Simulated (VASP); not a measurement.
Method: PBE GGA, VASP's PBE PAW potentials (set 64) (plane waves; VASP 6.6.1).

The input files of a VASP run:

**INCAR**
```
# general
SYSTEM   =  Cu(211) slab
PREC     =  Normal
ENCUT    =  400
LREAL    =  F
LASPH    =  T

# electronic loop
EDIFF    =  1E-6
NELM     =  100
NELMIN   =  4
ALGO     =  Normal
LMAXMIX  =  4

# smearing
ISMEAR   =  1
SIGMA    =  0.1

# functional
GGA      =  PE

# output
LWAVE    =  F
LCHARG   =  F
LORBIT   =  11
LVHAR    =  T

# other
LDIPOL   =  T
IDIPOL   =  3
DIPOL    =  0.5 0.5 0.5
```

File KPOINTS:
```
Automatic mesh
0
Gamma
5 11 1
0 0 0
```

POSCAR:
```
Cu(211) slab
1.0
  6.2899480672   0.0000000000   0.0000000000
  0.0000000000   2.5678602332   0.0000000000
  0.0000000000   0.0000000000  25.4672347474
Cu
14
Cartesian
  5.2796590718   0.6419650583   8.0190518695
  1.0468855292   1.9258951749   8.6614680562
  3.1170918839   0.6419650583   9.3271930226
  5.1981193124   1.9258951749  10.1431121366
  1.0502491028   0.6419650583  10.8841034525
  3.1374332042   1.9258951749  11.6115464897
  5.2447995431   0.6419650583  12.3560065957
  1.0451485241   1.9258951749  13.1112281517
  3.1525148630   0.6419650583  13.8556882577
  5.2396989644   1.9258951749  14.5831312949
  1.0918287548   0.6419650583  15.3241226108
  3.1728561833   1.9258951749  16.1400417248
  5.2430625380   0.6419650583  16.8057666912
  1.0102889954   1.9258951749  17.4481828779
```

POTCAR, in this order: Cu (PBE.64 set). Program: vasp_std. Read from the step before: WAVECAR.

What VASP printed:

File OUTCAR:
```
 ion  position               nearest neighbor table
   1  0.839  0.250  0.315-   4 2.48   4 2.48   2 2.51   2 2.51   3 2.53
   2  0.166  0.750  0.340-   1 2.51   1 2.51   3 2.53   3 2.53   5 2.57   5 2.57   4 2.60
   3  0.496  0.250  0.366-   2 2.53   2 2.53   1 2.53   4 2.58   4 2.58   5 2.59   6 2.62   6 2.62
  LATTYP: Found a simple orthorhombic cell.
 ALAT       =     2.5678602332
 B/A-ratio  =     2.4494900407
 C/A-ratio  =     9.9176872706
 Subroutine PRICEL returns:
 Original cell was already a primitive cell.
 Subroutine GETGRP returns: Found  4 space group operations
The static configuration has the point symmetry S_2 .
 The point group associated with its full space group is C_2h.
The dynamic configuration has the point symmetry S_2 .
 Subroutine INISYM returns: Found  4 space group operations
 Subroutine IBZKPT returns following result:
 Found     18 irreducible k-points:

 Following reciprocal coordinates:
            Coordinates               Weight
  0.000000  0.000000  0.000000      1.000000
  0.200000  0.000000  0.000000      2.000000
  0.400000  0.000000  0.000000      2.000000
  0.000000  0.090909  0.000000      2.000000
  0.200000  0.090909  0.000000      4.000000
...
```

### OSZICAR
```
       N       E                     dE             d eps       ncg     rms          rms(c)
DAV:   1    -0.492285228981E+02   -0.49229E+02   -0.93141E-05  3684   0.357E-01    0.331E-02
DAV:   2    -0.492285316093E+02   -0.87112E-05   -0.26485E-04  3864   0.686E-01    0.393E-02
DAV:   3    -0.492285023285E+02    0.29281E-04   -0.81977E-05  3816   0.385E-01    0.186E-03
DAV:   4    -0.492285027354E+02   -0.40686E-06   -0.47809E-06  3172   0.363E-02
   1 F= -.49228503E+02 E0= -.49227639E+02  d E =-.258975E-02
```

OUTCAR:
```
------------------------ aborting loop because EDIFF is reached ----------------------------------------
  FORCE on cell =-STRESS in cart. coord.  units (eV):
  Direction    XX          YY          ZZ          XY          YZ          ZX
  --------------------------------------------------------------------------------------
  Total       -2.0134704     -4.7993294     -1.3349826      0.0000000      0.0000000      0.1155170
  in kB       -7.8425193    -18.6935121     -5.1997917      0.0000000      0.0000000      0.4499417
  external PRESSURE =     -10.5786077 kB  Pullay stress =       0.0000000 kB
  volume of cell :      411.34
      direct lattice vectors                 reciprocal lattice vectors
     6.289948067  0.000000000  0.000000000     0.158983825  0.000000000  0.000000000
     0.000000000  2.567860233  0.000000000     0.000000000  0.389429295  0.000000000
     0.000000000  0.000000000 25.467234747     0.000000000  0.000000000  0.039266140
 POSITION                                       TOTAL-FORCE (eV/Angst)
 -----------------------------------------------------------------------------------
      5.27966      0.64197      8.01905        -0.006756     -0.000000      0.022165
      1.04689      1.92590      8.66147        -0.006048     -0.000000      0.032282
      3.11709      0.64197      9.32719         0.007902     -0.000000      0.017444
      5.19812      1.92590     10.14311         0.004339     -0.000000      0.003103
      1.05025      0.64197     10.88410        -0.027842      0.000000     -0.051295
      3.13743      1.92590     11.61155         0.002315     -0.000000     -0.001277
      5.24480      0.64197     12.35601        -0.038382     -0.000000      0.003802
      1.04515      1.92590     13.11123         0.038382     -0.000000     -0.003802
      3.15251      0.64197     13.85569        -0.002315      0.000000      0.001277
      5.23970      1.92590     14.58313         0.027842     -0.000000      0.051295
      1.09183      0.64197     15.32412        -0.004339     -0.000000     -0.003103
      3.17286      1.92590     16.14004        -0.007902     -0.000000     -0.017444
      5.24306      0.64197     16.80577         0.006048     -0.000000     -0.032282
      1.01029      1.92590     17.44818         0.006756     -0.000000     -0.022165
 -----------------------------------------------------------------------------------
    total drift:                                0.000000      0.000000      0.000000
  FREE ENERGIE OF THE ION-ELECTRON SYSTEM (eV)
  ---------------------------------------------------
  free  energy   TOTEN  =       -49.2285027354 eV

  energy  without entropy=      -49.2259129898  energy(sigma->0) =      -49.22763949

 total charge

# of ion       s       p       d       tot
------------------------------------------
    1        0.454   0.239   9.219   9.913
    2        0.452   0.295   9.187   9.934
    3        0.443   0.317   9.177   9.937
    4        0.445   0.374   9.176   9.995
    5        0.440   0.363   9.175   9.978
    6        0.439   0.361   9.176   9.976
    7        0.441   0.372   9.172   9.985
    8        0.441   0.372   9.172   9.985
    9        0.439   0.361   9.176   9.976
   10        0.440   0.363   9.175   9.978
   11        0.445   0.374   9.176   9.995
   12        0.443   0.317   9.177   9.937
   13        0.452   0.295   9.187   9.934
   14        0.454   0.239   9.219   9.913
--------------------------------------------------
tot          6.230   4.643 128.564 139.437
```
(Selected blocks of OUTCAR.)

The run did not end as a converged relaxation.

The cell is a thin slab with vacuum, built from Cu (fcc): (211) face.
